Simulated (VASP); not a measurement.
Method: PBE GGA with D4 dispersion, VASP's PBE PAW potentials (set 64) (plane waves; VASP).

VASP ran on this input.

INCAR:
```
! general
SYSTEM =ZnF2
PREC   =Accurate
ENCUT  =520
LREAL  =.FALSE.   ! projection in real space or not
LASPH  =.TRUE.

! electronic loop
EDIFF  =1E-7   ! SCF stop (eV)
NELM   =100
ALGO   =Normal   ! blocked Davidson
LMAXMIX=4   ! l cut-off of mixed one-centre charges

! smearing
ISMEAR =0
SIGMA  =0.05

! functional
GGA    =PE
IVDW   =13   ! D4

! ions
IBRION =2   ! conjugate gradients
NSW    =30
ISIF   =4
EDIFFG =-0.01   ! ionic stop

! output
LWAVE  =.FALSE.
LCHARG =.FALSE.
```

**POSCAR**
```
ZnF2
1
    4.6668917903     0.0000000000     0.0000000000
    0.0000000000     4.6668917903     0.0000000000
    0.0000000000     0.0000000000     3.1150503540
Zn F
2 4
Direct
  0.0000000000   0.0000000000   0.0000000000
  0.5000000000   0.5000000000   0.5000000000
  0.3034521530   0.3034521530   0.0000000000
  0.8034521530   0.1965478470   0.5000000000
  0.1965478470   0.8034521530   0.5000000000
  0.6965478470   0.6965478470   0.0000000000
```

### KPOINTS
```
Automatic mesh
0
Gamma
5 5 7
0 0 0
```

POTCAR, in this order: Zn F (PBE.64 set). Program: vasp_std.

The run wrote:

### OSZICAR
```
       N       E                     dE             d eps       ncg     rms          rms(c)
DAV:   1     0.603844550566E+03    0.60384E+03   -0.27788E+04  1496   0.231E+03
DAV:   2     0.396905852933E+02   -0.56415E+03   -0.54002E+03  1671   0.540E+02
DAV:   3    -0.244303694954E+02   -0.64121E+02   -0.63783E+02  1705   0.195E+02
DAV:   4    -0.257866477883E+02   -0.13563E+01   -0.13552E+01  1726   0.309E+01
DAV:   5    -0.257990817426E+02   -0.12434E-01   -0.12433E-01  1719   0.284E+00    0.154E+01
DAV:   6    -0.229871104144E+02    0.28120E+01   -0.84206E+00  2433   0.462E+01    0.950E+00
DAV:   7    -0.231052833369E+02   -0.11817E+00   -0.22135E+00  1537   0.108E+01    0.574E+00
DAV:   8    -0.231314006078E+02   -0.26117E-01   -0.66426E-01  2348   0.185E+01    0.181E+00
DAV:   9    -0.230735355511E+02    0.57865E-01   -0.19138E-01  2545   0.141E+01    0.297E-01
DAV:  10    -0.230774584948E+02   -0.39229E-02   -0.63777E-02  2229   0.349E+00    0.245E-01
DAV:  11    -0.230770081397E+02    0.45036E-03   -0.66158E-03  2275   0.153E+00    0.940E-02
DAV:  12    -0.230771603292E+02   -0.15219E-03   -0.20548E-03  1558   0.336E-01    0.507E-02
DAV:  13    -0.230771067049E+02    0.53624E-04   -0.17301E-04  2062   0.190E-01    0.905E-03
DAV:  14    -0.230771069869E+02   -0.28194E-06   -0.14456E-05  1980   0.128E-01    0.760E-03
DAV:  15    -0.230771067149E+02    0.27191E-06   -0.91426E-06  2078   0.586E-02    0.379E-03
DAV:  16    -0.230771066051E+02    0.10981E-06   -0.17092E-06  1808   0.114E-02    0.509E-04
DAV:  17    -0.230771066420E+02   -0.36837E-07   -0.15150E-07   982   0.498E-03
   1 F= -.23947653E+02 E0= -.23947653E+02  d E =-.239477E+02
       N       E                     dE             d eps       ncg     rms          rms(c)
DAV:   1    -0.230816106583E+02   -0.45041E-02   -0.86585E-01  1488   0.717E+00    0.577E-01
DAV:   2    -0.230814785663E+02    0.13209E-03   -0.34711E-02  1782   0.168E+00    0.334E-01
DAV:   3    -0.230796553513E+02    0.18232E-02   -0.12474E-03  2260   0.506E-01    0.811E-02
DAV:   4    -0.230796065678E+02    0.48783E-04   -0.55062E-04  1774   0.200E-01    0.208E-02
DAV:   5    -0.230796094679E+02   -0.29001E-05   -0.61366E-05  1593   0.793E-02    0.724E-03
DAV:   6    -0.230796087812E+02    0.68673E-06   -0.61282E-06  1733   0.303E-02    0.318E-03
DAV:   7    -0.230796088824E+02   -0.10127E-06   -0.35085E-07  1556   0.881E-03    0.129E-03
DAV:   8    -0.230796089277E+02   -0.45300E-07   -0.72159E-08  1087   0.273E-03
   2 F= -.23950386E+02 E0= -.23950386E+02  d E =-.273328E-02
       N       E                     dE             d eps       ncg     rms          rms(c)
DAV:   1    -0.230821916637E+02   -0.25828E-02   -0.86294E-01  1488   0.716E+00    0.575E-01
DAV:   2    -0.230820741396E+02    0.11752E-03   -0.34608E-02  1789   0.168E+00    0.333E-01
DAV:   3    -0.230802614968E+02    0.18126E-02   -0.12428E-03  2260   0.505E-01    0.807E-02
DAV:   4    -0.230802128826E+02    0.48614E-04   -0.54589E-04  1760   0.200E-01    0.207E-02
DAV:   5    -0.230802158818E+02   -0.29992E-05   -0.61039E-05  1600   0.795E-02    0.730E-03
DAV:   6    -0.230802151759E+02    0.70592E-06   -0.64159E-06  1726   0.325E-02    0.330E-03
DAV:   7    -0.230802152714E+02   -0.95585E-07   -0.38925E-07  1566   0.963E-03
   3 F= -.23951234E+02 E0= -.23951234E+02  d E =-.358096E-02
       N       E                     dE             d eps       ncg     rms          rms(c)
DAV:   1    -0.230802399351E+02   -0.24759E-04   -0.32109E-03  1488   0.437E-01    0.349E-02
DAV:   2    -0.230802398187E+02    0.11641E-06   -0.12891E-04  1796   0.103E-01    0.201E-02
DAV:   3    -0.230802332462E+02    0.65724E-05   -0.45442E-06  2227   0.313E-02    0.503E-03
DAV:   4    -0.230802330504E+02    0.19582E-06   -0.19700E-06  1843   0.124E-02    0.126E-03
DAV:   5    -0.230802330631E+02   -0.12697E-07   -0.19712E-07  1172   0.578E-03
   4 F= -.23951237E+02 E0= -.23951237E+02  d E =-.358389E-02
       N       E                     dE             d eps       ncg     rms          rms(c)
DAV:   1    -0.230805116156E+02   -0.27857E-03   -0.38891E-02  1488   0.153E+00    0.126E-01
DAV:   2    -0.230804384922E+02    0.73123E-04   -0.10662E-03  1747   0.321E-01    0.752E-02
DAV:   3    -0.230803505914E+02    0.87901E-04   -0.50664E-05  2173   0.100E-01    0.130E-02
DAV:   4    -0.230803493999E+02    0.11916E-05   -0.13561E-05  1619   0.310E-02    0.385E-03
DAV:   5    -0.230803494819E+02   -0.82027E-07   -0.63247E-07  1669   0.156E-02
   5 F= -.23951371E+02 E0= -.23951371E+02  d E =-.134028E-03
       N       E                     dE             d eps       ncg     rms          rms(c)
DAV:   1    -0.230812198606E+02   -0.87046E-03   -0.19195E-01  1488   0.340E+00    0.280E-01
DAV:   2    -0.230808590694E+02    0.36079E-03   -0.52650E-03  1747   0.712E-01    0.167E-01
DAV:   3    -0.230804252973E+02    0.43377E-03   -0.25074E-04  2181   0.222E-01    0.290E-02
DAV:   4    -0.230804193426E+02    0.59547E-05   -0.66839E-05  1611   0.698E-02    0.855E-03
DAV:   5    -0.230804198451E+02   -0.50250E-06   -0.31905E-06  1716   0.314E-02    0.318E-03
DAV:   6    -0.230804199793E+02   -0.13423E-06   -0.57751E-07  1565   0.123E-02    0.731E-04
DAV:   7    -0.230804199959E+02   -0.16569E-07   -0.45590E-08   751   0.223E-03
   6 F= -.23951478E+02 E0= -.23951478E+02  d E =-.241312E-03
```

File OUTCAR:
```
------------------------ aborting loop because EDIFF is reached ----------------------------------------
  Edisp (eV):   -0.87106
  FORCE on cell =-STRESS in cart. coord.  units (eV):
  Direction    XX          YY          ZZ          XY          YZ          ZX
  --------------------------------------------------------------------------------------
  Total       3.12000     3.12000     3.11794     0.00000     0.00000     0.00000
  in kB      73.67918    73.67918    73.63043     0.00000     0.00000     0.00000
  external pressure =       73.66 kB  Pullay stress =        0.00 kB
  volume of cell :       67.85
      direct lattice vectors                 reciprocal lattice vectors
     4.645561054 -0.000000000  0.000000000     0.215259253 -0.000000000  0.000000000
     0.000000000  4.645561054  0.000000000     0.000000000  0.215259253  0.000000000
     0.000000000  0.000000000  3.143722398     0.000000000  0.000000000  0.318094244
 POSITION                                       TOTAL-FORCE (eV/Angst)
 -----------------------------------------------------------------------------------
      4.64556     -0.00000      3.14372         0.000000      0.000000      0.000000
      2.32278      2.32278      1.57186         0.000000      0.000000      0.000000
      1.40612      1.40612      0.00000        -0.001208     -0.001208     -0.000000
      3.72890      0.91666      1.57186        -0.001208      0.001208      0.000000
      0.91666      3.72890      1.57186         0.001208     -0.001208      0.000000
      3.23944      3.23944      0.00000         0.001208      0.001208      0.000000
 -----------------------------------------------------------------------------------
    total drift:                                0.000000      0.000000      0.000000
  FREE ENERGIE OF THE ION-ELECTRON SYSTEM (eV)
  ---------------------------------------------------
  free  energy   TOTEN  =       -23.9514783976 eV

  energy  without entropy=      -23.9514783976  energy(sigma->0) =      -23.95147840

 reached required accuracy - stopping structural energy minimisation
```
(Selected blocks of OUTCAR.)

File CONTCAR:
```
ZnF2
   1.00000000000000
     4.6455610541631032   -0.0000000000000000    0.0000000000000000
     0.0000000000000000    4.6455610541631032    0.0000000000000000
     0.0000000000000000    0.0000000000000000    3.1437223981753948
  Zn              F
     2     4
Direct
     1.0000000000000000    0.0000000000000000    1.0000000000000000
     0.5000000000000000    0.5000000000000000    0.5000000000000000
     0.3026812475863691    0.3026812475863691    0.0000000000000000
     0.8026812475863692    0.1973187524136309    0.5000000000000000
     0.1973187524136309    0.8026812475863692    0.5000000000000000
     0.6973187524136308    0.6973187524136308    0.0000000000000000
```

The compound is ZnF2 in the rutile structure. This cell is one point of a volume scan, at 0.94 of the reference volume. Symmetry was kept, so distortions that lower it aren't found.
